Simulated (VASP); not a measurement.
# HCl on Si(100), buckled dimers, part 2 of 10

Wanted: the adsorption energy and geometry of HCl on Si(100), buckled dimers. The molecule starts over a lower dimer atom site, upright.

VASP 6.6.1, plane waves and PAW; the level of theory is named at each step.

So far: Starting point; Relaxing the slab.

### 2. Relaxing the slab (continued)

Level of this step: PBE with D3(BJ); plane waves and PAW (Si, H) (VASP).

Relaxation path:

```tsv
step	energy less that of the first step (eV)	largest force (eV/Å)
1	0.0000	1.3297
2	-0.4061	0.9800
3	-0.8245	0.7065
4	-0.8327	0.6706
5	-0.8337	0.6796
6	-0.9517	0.4128
7	-0.9814	0.4732
8	-1.0449	0.2806
9	-1.0561	0.3336
10	-1.0771	0.1506
11	-1.0822	0.1700
12	-1.0832	0.1405
13	-1.0902	0.1098
14	-1.0903	0.1196
15	-1.0947	0.0655
16	-1.0948	0.0914
17	-1.0948	0.0775
18	-1.0969	0.0472
19	-1.0973	0.0527
20	-1.0984	0.0414
21	-1.0984	0.0410
22	-1.0986	0.0192
```

The atoms that moved most (Å):

```tsv
atom	dx	dy	dz	length
Si22	0.000	0.227	-0.202	0.304
Si23	0.000	-0.227	-0.202	0.304
Si21	0.000	-0.127	-0.179	0.219
Si24	0.000	0.127	-0.179	0.219
Si18	-0.115	0.093	0.016	0.148
Si19	-0.115	-0.093	0.016	0.148
Si20	0.115	-0.093	0.016	0.148
Si17	0.115	0.093	0.016	0.148
```

The relaxed structure:

```
Si H
1.0
     7.70746    0.00000    0.00000
     0.00000    7.70746    0.00000
     0.00000    0.00000   26.29525
Si H
24 8
Direct
  0.00000 0.00000 0.32336
  0.50000 0.00000 0.32336
  0.00000 0.50000 0.32336
  0.50000 0.50000 0.32336
  0.25000 0.00000 0.37517
  0.75000 0.00000 0.37517
  0.25000 0.50000 0.37517
  0.75000 0.50000 0.37517
  0.25000 0.24893 0.42396
  0.75000 0.25107 0.42396
  0.25000 0.74886 0.42935
  0.75000 0.75114 0.42935
  0.00000 0.25000 0.47377
  0.50000 0.25000 0.47377
  0.00000 0.75000 0.48290
  0.50000 0.75000 0.48290
  0.01489 0.01202 0.53124
  0.48511 0.01202 0.53124
  0.98511 0.48798 0.53124
  0.51489 0.48798 0.53124
  0.25000 0.08084 0.58704
  0.75000 0.12678 0.55953
  0.25000 0.37322 0.55953
  0.75000 0.41916 0.58704
  0.00000 0.14306 0.28522
  0.00000 0.85694 0.28522
  0.50000 0.14306 0.28522
  0.50000 0.85694 0.28522
  0.00000 0.64306 0.28522
  0.00000 0.35694 0.28522
  0.50000 0.64306 0.28522
  0.50000 0.35694 0.28522
```

Numbers from this step:

```yaml
electronic_cycles: 178
electrons: 104
free_energy_toten: -156.6242 eV
fermi_energy: -1.595 eV
metallic: no
dipole_moment: 0, 0, 0.02713 e·Å
gap_on_the_k_mesh: 0.2332 eV
least_direct_gap_on_the_k_mesh: 0.4810 eV
```

The run ended after 22 ionic steps, 1.099 eV below its first step, once the forces on the free atoms met EDIFFG = -0.03.

VASP counts the dipole in electrons times Å, so a positive number points the physical dipole along −c.

### 3. Potential and states of the slab

A static run writes the electrostatic potential without exchange and correlation (LVHAR), which is flat in the vacuum and gives the level to count from. The dipole correction cancels the field that unlike faces would set up across the vacuum.

Input file INCAR:

```
SYSTEM = Si3H
PREC = Normal
ENCUT = 300
EDIFF = 1E-06
NELM = 120
ISMEAR = 0
SIGMA = 0.05
LREAL = Auto
ALGO = Fast
GGA = PE
IVDW = 12
NBANDS = 80
LORBIT = 11
LWAVE = .FALSE.
LCHARG = .TRUE.
IDIPOL = 3
LDIPOL = .TRUE.
DIPOL = 0.5 0.5 0.41
LVHAR = .TRUE.
LVACPOTAV = .TRUE.
LELF = .TRUE.
NEDOS = 1500
```

Input file POSCAR:

```
Si3H
1.0
    7.7074639149      0.0000000000      0.0000000000
    0.0000000000      7.7074639149      0.0000000000
    0.0000000000      0.0000000000     26.2952480000
Si H
24 8
Direct
    0.0000000000      0.0000000000      0.3233576700
    0.5000000000      0.0000000000      0.3233576700
    0.0000000000      0.5000000000      0.3233576700
    0.5000000000      0.5000000000      0.3233576700
    0.2500000000      0.0000000000      0.3751731100
    0.7500000000      0.0000000000      0.3751731100
    0.2500000000      0.5000000000      0.3751731100
    0.7500000000      0.5000000000      0.3751731100
    0.2500000000      0.2489347228      0.4239563634
    0.7500000000      0.2510652772      0.4239563634
    0.2500000000      0.7488583616      0.4293455256
    0.7500000000      0.7511416384      0.4293455256
    0.0000000000      0.2500000000      0.4737724360
    0.5000000000      0.2500000000      0.4737724360
    0.0000000000      0.7500000000      0.4828993547
    0.5000000000      0.7500000000      0.4828993547
    0.0148929333      0.0120190408      0.5312435318
    0.4851070667      0.0120190408      0.5312435318
    0.9851070667      0.4879809592      0.5312435318
    0.5148929333      0.4879809592      0.5312435318
    0.2500000000      0.0808380797      0.5870443212
    0.7500000000      0.1267782538      0.5595320097
    0.2500000000      0.3732217462      0.5595320097
    0.7500000000      0.4191619203      0.5870443212
    0.0000000000      0.1430561400      0.2852226400
    0.0000000000      0.8569438600      0.2852226400
    0.5000000000      0.1430561400      0.2852226400
    0.5000000000      0.8569438600      0.2852226400
    0.0000000000      0.6430561400      0.2852226400
    0.0000000000      0.3569438600      0.2852226400
    0.5000000000      0.6430561400      0.2852226400
    0.5000000000      0.3569438600      0.2852226400
```

Input file KPOINTS:

```
Automatic mesh
0
Gamma
3 3 1
0 0 0
```

PAW data sets: Si and H (PBE family, release 64).

Started as:

```sh
$ mpirun -np 8 vasp_std
```

Log:

```text
[banner, memory and clock lines left out]
running    8 mpi-ranks, on    1 nodes
 distrk:  each k-point on    8 cores,    1 groups
 distr:  one band on    1 cores,    8 groups

 POSCAR found type information on POSCAR SiH
 POSCAR found :  2 types and      32 ions
|                                                                             |
|           W    W    AA    RRRRR   N    N  II  N    N   GGGG   !!!           |
|           W    W   A  A   R    R  NN   N  II  NN   N  G    G  !!!           |
|           W    W  A    A  R    R  N N  N  II  N N  N  G       !!!           |
|           W WW W  AAAAAA  RRRRR   N  N N  II  N  N N  G  GGG   !            |
|           WW  WW  A    A  R   R   N   NN  II  N   NN  G    G                |
|           W    W  A    A  R    R  N    N  II  N    N   GGGG   !!!           |
|                                                                             |
|     For optimal performance we recommend to set                             |
|       NCORE = 2 up to number-of-cores-per-socket                            |
|     NCORE specifies how many cores store one orbital (NPAR=cpu/NCORE).      |
|     This setting can greatly improve the performance of VASP for DFT.       |
|     The default, NCORE=1 might be grossly inefficient on modern             |
|     multi-core architectures or massively parallel machines. Do your        |
|     Unfortunately you need to use the default for GW and RPA                |
|     calculations (for HF NCORE is supported but not extensively tested      |
|     yet).                                                                   |
|                                                                             |

 LDA part: xc-table for (Slater+PW92), standard interpolation
 POSCAR, INCAR and KPOINTS ok, starting setup
 FFT: planning ... GRIDC
 FFT: planning ... GRID_SOFT
 FFT: planning ... GRID
 WAVECAR not read
 entering main loop
       N       E                     dE             d eps       ncg     rms          rms(c)
DAV:   1     0.379312077408E+03    0.37931E+03   -0.24904E+04   656   0.607E+02
DAV:   2    -0.111048876465E+03   -0.49036E+03   -0.47234E+03   888   0.151E+02
DAV:   3    -0.154341150521E+03   -0.43292E+02   -0.42648E+02   760   0.452E+01
DAV:   4    -0.155737915260E+03   -0.13968E+01   -0.13907E+01   920   0.960E+00
DAV:   5    -0.155790905614E+03   -0.52990E-01   -0.52949E-01   888   0.176E+00    0.195E+01
RMM:   6    -0.151901293327E+03    0.38896E+01   -0.27643E+00   731   0.306E+00    0.114E+01
RMM:   7    -0.150458693217E+03    0.14426E+01   -0.50148E+00   720   0.456E+00    0.153E+00
RMM:   8    -0.150418178917E+03    0.40514E-01   -0.44357E-01   800   0.187E+00    0.844E-01
RMM:   9    -0.150400126205E+03    0.18053E-01   -0.15326E-01   798   0.966E-01    0.335E-01
RMM:  10    -0.150401208088E+03   -0.10819E-02   -0.38693E-02   904   0.468E-01    0.269E-01
RMM:  11    -0.150400129557E+03    0.10785E-02   -0.72514E-03   803   0.218E-01    0.116E-01
RMM:  12    -0.150399784620E+03    0.34494E-03   -0.46778E-03   818   0.154E-01    0.624E-02
RMM:  13    -0.150401393150E+03   -0.16085E-02   -0.13393E-03   837   0.898E-02    0.360E-02
RMM:  14    -0.150402881274E+03   -0.14881E-02   -0.64279E-04   818   0.550E-02    0.200E-02
RMM:  15    -0.150403837611E+03   -0.95634E-03   -0.24584E-04   863   0.340E-02    0.129E-02
RMM:  16    -0.150404371363E+03   -0.53375E-03   -0.74459E-05   807   0.185E-02    0.780E-03
RMM:  17    -0.150404698604E+03   -0.32724E-03   -0.26989E-05   780   0.118E-02    0.449E-03
RMM:  18    -0.150404884582E+03   -0.18598E-03   -0.13485E-05   729   0.763E-03    0.291E-03
RMM:  19    -0.150405015422E+03   -0.13084E-03   -0.10769E-05   741   0.615E-03    0.117E-03
RMM:  20    -0.150405047890E+03   -0.32468E-04   -0.34400E-06   661   0.356E-03    0.101E-03
RMM:  21    -0.150405068228E+03   -0.20338E-04   -0.13180E-06   614   0.217E-03    0.617E-04
RMM:  22    -0.150405081095E+03   -0.12867E-04   -0.66651E-07   571   0.151E-03    0.472E-04
RMM:  23    -0.150405086731E+03   -0.56354E-05   -0.34207E-07   489   0.106E-03    0.335E-04
RMM:  24    -0.150405088637E+03   -0.19063E-05   -0.89566E-08   358   0.758E-04    0.145E-04
RMM:  25    -0.150405088863E+03   -0.22632E-06   -0.18045E-08   239   0.633E-04
|                                                                             |
|           W    W    AA    RRRRR   N    N  II  N    N   GGGG   !!!           |
|           W    W   A  A   R    R  NN   N  II  NN   N  G    G  !!!           |
|           W    W  A    A  R    R  N N  N  II  N N  N  G       !!!           |
|           W WW W  AAAAAA  RRRRR   N  N N  II  N  N N  G  GGG   !            |
|           WW  WW  A    A  R   R   N   NN  II  N   NN  G    G                |
|           W    W  A    A  R    R  N    N  II  N    N   GGGG   !!!           |
|                                                                             |
|     Did not find any points to average over, which means that no vacuum     |
|     field-free region was found. Please increase the size of  your cell     |
|     in the dimension of the dipole correction to obtain accurate            |
|     workfunction values.                                                    |
|                                                                             |

   1 F= -.15662418E+03 E0= -.15662416E+03  d E =-.535611E-04
```

It took 36 s on 8 MPI ranks of Intel Xeon Platinum 8259CL at 2.50GHz (Skylake/Cascade Lake), shared host; peak memory 1.6 GiB.

OUTCAR, selected parts (step 3):

```text
 Found      4 irreducible k-points:

   NELECT =     104.0000    total number of electrons

 dipolmoment           0.000000      0.000000      0.028528 electrons x Angstroem

 E-fermi :  -1.5950

 k-point     1 :       0.0000    0.0000    0.0000
  band No.  band energies     occupation
    ...
     48      -2.3591      2.00000
     49      -2.2556      2.00000
     50      -2.2202      2.00000
     51      -1.9839      2.00000
     52      -1.9663      2.00000
     53      -1.4853      0.00191
     54      -0.6423      0.00000
     55      -0.5623      0.00000
     56      -0.4759      0.00000
     57      -0.2519      0.00000
    ...

 k-point     2 :       0.3333    0.0000    0.0000
  band No.  band energies     occupation
    ...
     48      -2.6921      2.00000
     49      -2.3413      2.00000
     50      -2.2694      2.00000
     51      -2.1487      2.00000
     52      -1.8043      2.00000
     53      -0.8608      0.00000
     54      -0.7155      0.00000
     55      -0.0600      0.00000
     56       0.1293      0.00000
     57       0.3426      0.00000
    ...

 Edisp (eV)   -6.21909

  Total      -5.54706     4.58748    -6.10864     0.00000     0.00000     0.00000
  in kB      -5.68949     4.70527    -6.26548     0.00000     0.00000     0.00000
  external pressure =       -2.42 kB  Pullay stress =        0.00 kB

 POSITION                                       TOTAL-FORCE (eV/Angst)
 -----------------------------------------------------------------------------------
      0.00000      0.00000      8.50277         0.002531     -0.157858     -0.269547
      3.85373      0.00000      8.50277        -0.002531     -0.157858     -0.269547
      0.00000      3.85373      8.50277        -0.002531      0.157858     -0.269547
      3.85373      3.85373      8.50277         0.002531      0.157858     -0.269547
      1.92687      0.00000      9.86527        -0.000000     -0.451913     -0.316499
      5.78060      0.00000      9.86527        -0.000000     -0.302841     -0.298922
      1.92687      3.85373      9.86527        -0.000000      0.302841     -0.298922
      5.78060      3.85373      9.86527        -0.000000      0.451913     -0.316499
      1.92687      1.91866     11.14804        -0.000000     -0.017580      0.005809
      5.78060      1.93508     11.14804        -0.000000      0.017580      0.005809
      1.92687      5.77180     11.28975        -0.000000     -0.000262     -0.005171
      5.78060      5.78940     11.28975        -0.000000      0.000262     -0.005171
      0.00000      1.92687     12.45796        -0.000000      0.000000     -0.010227
      3.85373      1.92687     12.45796        -0.000000      0.000000     -0.010227
      0.00000      5.78060     12.69796        -0.000000      0.000000      0.009143
      3.85373      5.78060     12.69796        -0.000000      0.000000      0.009143
      0.11479      0.09264     13.96918         0.006382     -0.002199     -0.016057
      3.73895      0.09264     13.96918        -0.006382     -0.002199     -0.016057
      7.59268      3.76110     13.96918        -0.006382      0.002199     -0.016057
      3.96852      3.76110     13.96918         0.006382      0.002199     -0.016057
      1.92687      0.62306     15.43648        -0.000000      0.005688      0.004397
      5.78060      0.97714     14.71303        -0.000000     -0.003836     -0.001533
      1.92687      2.87659     14.71303        -0.000000      0.003836     -0.001533
      5.78060      3.23068     15.43648        -0.000000     -0.005688      0.004397
      0.00000      1.10260      7.50000         0.005230      0.128636      0.312843
      0.00000      6.60486      7.50000        -0.011326     -0.108621      0.279261
      3.85373      1.10260      7.50000        -0.005230      0.128636      0.312843
      3.85373      6.60486      7.50000         0.011326     -0.108621      0.279261
      0.00000      4.95633      7.50000         0.011326      0.108621      0.279261
      0.00000      2.75113      7.50000        -0.005230     -0.128636      0.312843
      3.85373      4.95633      7.50000        -0.011326      0.108621      0.279261
      3.85373      2.75113      7.50000         0.005230     -0.128636      0.312843
 -----------------------------------------------------------------------------------
    total drift:                               -0.000000     -0.000000      0.098536

  FREE ENERGIE OF THE ION-ELECTRON SYSTEM (eV)
  ---------------------------------------------------
  free  energy   TOTEN  =      -156.6241827870 eV

  energy  without entropy=     -156.6241292259  energy(sigma->0) =     -156.62415601

 vacuum level on the upper side and lower side of the slab         3.419         3.332

[... 9 parts as in an earlier step ...]

[... 4 further parts left out ...]
```

This step gave:

* electronic cycles: 25
* dipole moment: 0, 0, 0.02853 e·Å
* vacuum levels: 3.419, 3.332 eV
* ionisation potentials of the upper and lower face: 5.138, 5.050 eV
* electron affinities of the upper and lower face: 4.904, 4.817 eV

The density of states has structure finer than the step of the table below, so its rows give means over 1 eV, whole bins alone (the curve runs from -12.0 to 5.47 eV). Peaks (eV: height): total -2.2: 29.3, 3.3: 30.1, 3.7: 30.5, 4.4: 28.6; Si s -10.3: 6.14, -9.3: 8.94, -8.7: 6.50, -8.6: 7.96; Si p -2.2: 8.71, -1.9: 7.86, -1.7: 8.90, -0.9: 7.92; H s -4.8: 1.95, -4.1: 1.69, -3.9: 1.95, -2.2: 2.38.

Means over bins of 0.059 eV. The density of states by energy, zero at the valence-band top; means over each step; values in states/eV/cell:

```tsv
energy (eV)	total	Si s	Si p	H s
-11	2.70	1.12	0.0507	0.0102
-10	6.06	2.49	0.183	0.0740
-9	9.27	3.79	0.383	0.248
-8	7.64	2.99	0.417	0.367
-7	4.58	1.58	0.424	0.239
-6	8.96	2.64	1.25	0.310
-5	6.59	1.33	1.08	0.578
-4	9.80	0.951	2.26	0.836
-3	14.0	0.589	4.25	0.480
-2	18.9	0.480	6.32	0.987
-1	11.2	0.180	4.05	0.434
0	5.52	0.320	1.72	0.0402
1	3.97	0.243	0.951	0.0214
2	10.6	1.16	1.47	0.136
3	17.1	1.52	2.71	0.189
4	19.6	1.09	3.46	0.195
```

The planar average of the electrostatic potential oscillates, so the rows of the table below give means over windows of 1.41 Å about each position, cut where the curve ends. Its maxima inside the range that stand out by 2 % of the span (Å: eV): 9.2: -3.12, 10.6: -3.36, 11.9: -3.56, 13.3: -3.26. Its minima: 8.6: -7.18, 9.9: -7.76, 11.3: -7.63, 12.6: -7.41, 14.1: -9.15.

Zero at the Fermi level. Planar average of the electrostatic potential against height; means over each step:

```tsv
height (Å)	planar average of the electrostatic potential (eV)
0.70	4.93
2.11	4.93
3.52	4.93
4.93	4.92
6.34	4.61
7.75	-0.941
9.16	-5.52
10.57	-5.73
11.98	-5.66
13.39	-5.93
14.80	-5.96
16.21	2.07
17.62	4.91
19.03	5.01
20.44	5.01
21.85	5.01
23.26	5.00
24.67	4.93
26.08	4.93
```

Density of states in the PAW spheres, an atom over height of the layer and energy from the Fermi level.

Values in states/eV, 22 rows by 10 columns, each cell a mean:
```
0.000 0.000 0.003 0.006 0.002 0.011 0.002 0.011 0.067 0.018
0.001 0.008 0.014 0.039 0.011 0.081 0.007 0.052 0.102 0.209
0.008 0.069 0.060 0.158 0.063 0.194 0.051 0.124 0.220 0.437
0.027 0.086 0.142 0.124 0.078 0.081 0.069 0.129 0.130 0.171
0.050 0.131 0.177 0.226 0.246 0.174 0.264 0.205 0.246 0.271
0.103 0.255 0.225 0.251 0.220 0.236 0.266 0.292 0.258 0.232
0.113 0.363 0.331 0.202 0.257 0.266 0.259 0.288 0.188 0.253
0.151 0.346 0.342 0.309 0.365 0.251 0.269 0.238 0.173 0.213
0.083 0.249 0.261 0.221 0.280 0.189 0.252 0.175 0.181 0.121
0.066 0.202 0.266 0.251 0.235 0.196 0.214 0.197 0.186 0.145
0.055 0.160 0.194 0.232 0.194 0.247 0.212 0.193 0.172 0.133
0.107 0.229 0.145 0.147 0.126 0.159 0.172 0.157 0.117 0.088
0.125 0.196 0.078 0.042 0.031 0.065 0.059 0.065 0.064 0.064
0.079 0.093 0.049 0.075 0.087 0.100 0.109 0.145 0.183 0.161
0.083 0.089 0.043 0.136 0.052 0.130 0.054 0.096 0.119 0.098
0.043 0.061 0.117 0.105 0.158 0.078 0.109 0.149 0.135 0.119
0.027 0.068 0.179 0.156 0.210 0.093 0.133 0.108 0.162 0.155
0.041 0.130 0.219 0.213 0.144 0.255 0.152 0.195 0.134 0.106
0.052 0.155 0.204 0.147 0.158 0.168 0.167 0.075 0.062 0.081
0.039 0.091 0.110 0.051 0.053 0.095 0.184 0.068 0.103 0.155
0.017 0.061 0.091 0.055 0.092 0.044 0.058 0.074 0.049 0.053
0.039 0.209 0.047 0.081 0.148 0.192 0.104 0.107 0.191 0.164
```
Columns: height of the layer (Å) from 7.5 to 15.4 (not evenly spaced); rows upwards: energy from the Fermi level (eV) from -7.9 to 0.5.

Force (size) by element, in eV/Å:

```tsv
element	atoms	mean	spread (r.m.s.)	least	largest
Si	24	0.141	0.192	0.004	0.552
H	8	0.319	0.019	0.300	0.338
```

The atoms with the largest values:

```tsv
atom	x, y, z (Å)	force (eV/Å)
Si8	5.78, 3.85, 9.87	0.000, 0.452, -0.316
Si5	1.93, 0.00, 9.87	0.000, -0.452, -0.316
Si7	1.93, 3.85, 9.87	0.000, 0.303, -0.299
Si6	5.78, 0.00, 9.87	0.000, -0.303, -0.299
H25	0.00, 1.10, 7.50	0.005, 0.129, 0.313
H27	3.85, 1.10, 7.50	-0.005, 0.129, 0.313
H32	3.85, 2.75, 7.50	0.005, -0.129, 0.313
H30	0.00, 2.75, 7.50	-0.005, -0.129, 0.313
```

ELF in the cb plane at fractional x = 0.000, with atoms of Si and H within 0.2 Å of it. It is the smooth field of the valence electrons, not physical close to the nuclei.

Ten even steps from '0' (0.00) to '9' (1.00), each cell a mean:
```
00000000000000300135786325641000013677435642
00000000000000001379999734421000124799865531
00000000000000000599999843210001345899975310
00000000000000000369999621000013543588863100
00000000000000000013443100000014652146641000
00000000000000000023453200000014652147641000
00000000000000000379999731000013543588863100
00000000000000000599999843210001245899975320
00000000000000002379999734431000124789865531
00000000000000200025776225641000013676435642
00000000000000000013553115641000013563115652
00000000000000001258998524531000135786325642
00000000000000001589999844310001247898644431
00000000000000000589999842100013446898643210
00000000000000000136776410000025532577411000
00000000000000000012332100000135520255310000
00000000000000000146886410000025532577421000
00000000000000000589999842100013446898643210
00000000000000001589999844320001247898544431
00000000000000001147898524531000135786225642
00000000000000000013553115641000013563115652
```
Columns run along c (16.0 Å, from fractional 0.00 to 0.61 of the cell), rows up along b (7.7 Å). Atoms in or near the plane, at fractional coordinates: Si at (0.32, 0.00), Si at (0.32, 0.50), Si at (0.47, 0.25), Si at (0.48, 0.75), Si at (0.53, 0.01), Si at (0.53, 0.49), H at (0.29, 0.14), H at (0.29, 0.86), H at (0.29, 0.64), H at (0.29, 0.36).

[end of part 2 of 10]

[Lines on the potential files, build, host, timing and source positions are cut from VASP's logs without a mark.]

[Logs are printed without paths, hosts, clocks, repeated set-up lines and the standing remarks that a program may print on its own settings, such as how far it seeks lower states.]

[Hosts, paths, dates, database ids (printed as entryN), source tags and the programs' standing remarks are cut or masked in the printed files.]

[Runs that stopped without an error message from VASP are left out.]

[In band tables of VASP the shares of atoms and orbitals are scaled to a sum of 1 inside the atoms' spheres.]
